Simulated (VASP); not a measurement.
These are r2SCAN meta-GGA, VASP's PBE PAW potentials (set 64) (plane waves; VASP) values and carry that method's errors.

VASP ran on this input.

**KPOINTS_OPT**
```
k-points along high-symmetry lines
10
Line-mode
Reciprocal
  0.000000   0.000000   0.000000 ! GAMMA
 -0.500000  -0.500000   0.000000 ! X

 -0.500000  -0.500000   0.000000 ! X
 -0.375000  -0.375000   0.250000 ! U

 -0.375000  -0.000000   0.375000 ! K
  0.000000   0.000000   0.000000 ! GAMMA

  0.000000   0.000000   0.000000 ! GAMMA
  0.000000   0.000000   0.500000 ! L

  0.000000   0.000000   0.500000 ! L
 -0.500000  -0.250000   0.250000 ! W

 -0.500000  -0.250000   0.250000 ! W
 -0.500000  -0.500000   0.000000 ! X
```

INCAR:
```
LASPH = .True.   # aspherical one-centre terms
ENCUT = 400   # plane-wave cut-off (eV)
LMIXTAU = .True.
LWAVE = .False.
METAGGA = R2SCAN
ALGO = Normal
SYSTEM = PtSb
ISIF = 2   # forces and stress, cell fixed
LMAXMIX = 6
PREC = Accurate
ISMEAR = -5
LREAL = .False.
NELM = 100
LCHARG = .False.
LORBIT = 11   # lm-projected
EDIFF = 1E-7   # SCF stop (eV)
NEDOS = 601
```

File KPOINTS:
```
kpoints
0
gamma
 12 12 12
```

### POSCAR
```
PtSb
1
    0.0000000000     2.9733185436     2.9733185436
    2.9733185436     0.0000000000     2.9733185436
    2.9733185436     2.9733185436     0.0000000000
Pt Sb
1 1
Direct
  0.0000000000   0.0000000000   0.0000000000
  0.2500000000   0.2500000000   0.2500000000
```

POTCAR, in this order: Pt Sb (PBE.64 set). Program: vasp_std.

The resulting files:

File OUTCAR:
```
 ion  position               nearest neighbor table
   1  0.000  0.000  0.000-   2 2.57   2 2.57   2 2.57   2 2.57
   2  0.250  0.250  0.250-   1 2.57   1 2.57   1 2.57   1 2.57
  LATTYP: Found a face centered cubic cell.
 ALAT       =     5.9466370872
 Subroutine PRICEL returns:
 Original cell was already a primitive cell.
 Subroutine GETGRP returns: Found 24 space group operations
The static configuration has the point symmetry T_d .
The dynamic configuration has the point symmetry T_d .
 Subroutine INISYM returns: Found 24 space group operations
 Subroutine IBZKPT returns following result:
 Found     72 irreducible k-points:

 Following reciprocal coordinates:
            Coordinates               Weight
  0.000000  0.000000  0.000000      1.000000
  0.083333  0.000000  0.000000      8.000000
  0.166667  0.000000  0.000000      8.000000
  0.250000  0.000000  0.000000      8.000000
  0.333333  0.000000  0.000000      8.000000
  0.416667  0.000000  0.000000      8.000000
  0.500000  0.000000  0.000000      4.000000
  0.083333  0.083333  0.000000      6.000000
  0.166667  0.083333  0.000000     24.000000
  0.250000  0.083333  0.000000     24.000000
  0.333333  0.083333  0.000000     24.000000
  0.416667  0.083333  0.000000     24.000000
  0.500000  0.083333  0.000000     24.000000
 -0.416667  0.083333  0.000000     24.000000
 -0.333333  0.083333  0.000000     24.000000
 -0.250000  0.083333  0.000000     24.000000
 -0.166667  0.083333  0.000000     24.000000
 -0.083333  0.083333  0.000000     12.000000
  0.166667  0.166667  0.000000      6.000000
  0.250000  0.166667  0.000000     24.000000
  0.333333  0.166667  0.000000     24.000000
  0.416667  0.166667  0.000000     24.000000
  0.500000  0.166667  0.000000     24.000000
 -0.416667  0.166667  0.000000     24.000000
...
```

**OSZICAR**
```
       N       E                     dE             d eps       ncg     rms          rms(c)
DAV:   1    -0.530802134387E+01   -0.53080E+01   -0.52792E+03  1616   0.906E+02
DAV:   2    -0.788468683191E+02   -0.73539E+02   -0.67602E+02  1895   0.192E+02
DAV:   3    -0.815482756731E+02   -0.27014E+01   -0.26550E+01  1892   0.411E+01
DAV:   4    -0.815726281920E+02   -0.24353E-01   -0.24358E-01  1759   0.451E+00
DAV:   5    -0.815730087795E+02   -0.38059E-03   -0.38072E-03  1883   0.581E-01    0.722E+00
DAV:   6    -0.775176787990E+02    0.40553E+01   -0.27310E+00  1689   0.169E+01    0.374E+00
DAV:   7    -0.774638197511E+02    0.53859E-01   -0.39204E-01  1631   0.636E+00    0.264E+00
DAV:   8    -0.775409298533E+02   -0.77110E-01   -0.15090E-01  1658   0.296E+00    0.658E-01
DAV:   9    -0.775226357094E+02    0.18294E-01   -0.63181E-02  1647   0.223E+00    0.138E-01
DAV:  10    -0.775554018438E+02   -0.32766E-01   -0.19318E-02  1623   0.123E+00    0.599E-02
DAV:  11    -0.775555686972E+02   -0.16685E-03   -0.78882E-04  1850   0.263E-01    0.401E-02
DAV:  12    -0.775564777252E+02   -0.90903E-03   -0.53224E-04  1640   0.232E-01    0.213E-02
DAV:  13    -0.775565084334E+02   -0.30708E-04   -0.84977E-05  1608   0.121E-01    0.674E-03
DAV:  14    -0.775565252952E+02   -0.16862E-04   -0.41755E-05  1614   0.913E-02    0.289E-03
DAV:  15    -0.775565389224E+02   -0.13627E-04   -0.18865E-05  1611   0.613E-02    0.139E-03
DAV:  16    -0.775565470383E+02   -0.81160E-05   -0.27042E-06  1729   0.226E-02    0.907E-04
DAV:  17    -0.775565465827E+02    0.45559E-06   -0.17493E-07  1569   0.461E-03    0.431E-04
DAV:  18    -0.775565466078E+02   -0.25011E-07   -0.64314E-08  1020   0.317E-03
   1 F= -.77556547E+02 E0= -.77556547E+02  d E =0.000000E+00
       N       E                     dE             ncg
```

File OUTCAR:
```
------------------------ aborting loop because EDIFF is reached ----------------------------------------
  FORCE on cell =-STRESS in cart. coord.  units (eV):
  Direction    XX          YY          ZZ          XY          YZ          ZX
  --------------------------------------------------------------------------------------
  Total        0.0430233      0.0430233      0.0430233      0.0000000     -0.0000000      0.0000000
  in kB        1.3111743      1.3111743      1.3111743      0.0000000     -0.0000000      0.0000000
  external PRESSURE =       1.3111743 kB  Pullay stress =       0.0000000 kB
  volume of cell :       52.57
      direct lattice vectors                 reciprocal lattice vectors
     0.000000000  2.973318544  2.973318544    -0.168162271  0.168162271  0.168162271
     2.973318544  0.000000000  2.973318544     0.168162271 -0.168162271  0.168162271
     2.973318544  2.973318544  0.000000000     0.168162271  0.168162271 -0.168162271
 POSITION                                       TOTAL-FORCE (eV/Angst)
 -----------------------------------------------------------------------------------
      0.00000      0.00000      0.00000        -0.000000     -0.000000     -0.000000
      1.48666      1.48666      1.48666         0.000000      0.000000      0.000000
 -----------------------------------------------------------------------------------
    total drift:                               -0.000000     -0.000000     -0.000000
  FREE ENERGIE OF THE ION-ELECTRON SYSTEM (eV)
  ---------------------------------------------------
  free  energy   TOTEN  =       -77.5565466078 eV

  energy  without entropy=      -77.5565466078  energy(sigma->0) =      -77.55654661

 total charge

# of ion       s       p       d       tot
------------------------------------------
    1        0.751   0.465   8.187   9.404
    2        1.119   1.196   0.087   2.402
--------------------------------------------------
tot          1.871   1.661   8.274  11.806
```
(Selected blocks of OUTCAR.)

### OUTCAR
```
 val. band max:        6.4236686579   @ k =  -0.1667   0.1667   0.0000

 cond. band min:       6.2730943152   @ k =   0.4167   0.3333   0.0000


 Fermi energy:         6.2930387304

 k-point     1 :       0.0000    0.0000    0.0000
  band No.  band energies     occupation
      1      -5.4563      2.00000
      2       1.4151      2.00000
      3       1.4151      2.00000
      4       1.4151      2.00000
      5       3.0734      2.00000
      6       3.0734      2.00000
      7      10.1579      0.00000
      8      10.5939      0.00000
      9      10.5939      0.00000
     10      10.5939      0.00000
     11      12.6012      0.00000

 k-point     2 :       0.0833    0.0000    0.0000
  band No.  band energies     occupation
      1      -5.3842      2.00000
      2       1.3720      2.00000
      3       1.4413      2.00000
      4       1.4413      2.00000
      5       3.0644      2.00000
      6       3.0644      2.00000
      7       9.2421      0.00000
      8      10.3425      0.00000
      9      10.3425      0.00000
     10      10.7967      0.00000
     11      12.8180      0.00000

 k-point     3 :       0.1667    0.0000    0.0000
  band No.  band energies     occupation
      1      -5.1775      2.00000
      2       1.2639      2.00000
      3       1.5098      2.00000
      4       1.5098      2.00000
      5       3.0484      2.00000
      6       3.0484      2.00000
      7       7.7258     -0.00704
      8       9.8088      0.00000
      9       9.8088      0.00000
     10      10.8165      0.00000
     11      13.3369      0.00000

 k-point     4 :       0.2500    0.0000    0.0000
  band No.  band energies     occupation
      1      -4.8683      2.00000
      2       1.1425      2.00000
      3       1.5938      2.00000
      4       1.5938      2.00000
      5       3.0518      2.00000
      6       3.0518      2.00000
      7       6.1875      1.18345
      8       9.2242      0.00000
      9       9.2242      0.00000
...
```

For a metal the tetrahedron method with Blöchl corrections gives inexact stress and forces. Unless said otherwise, spin-orbit coupling is left out, though it shifts the bands of the heavy elements here.

The structure was generated: PtSb was put into the zinc blende type (F-43m), which need not be its known phase. It was relaxed first, which changed the volume by -18 %. The electron count is odd and the run is not spin-polarised, which forces a metal.
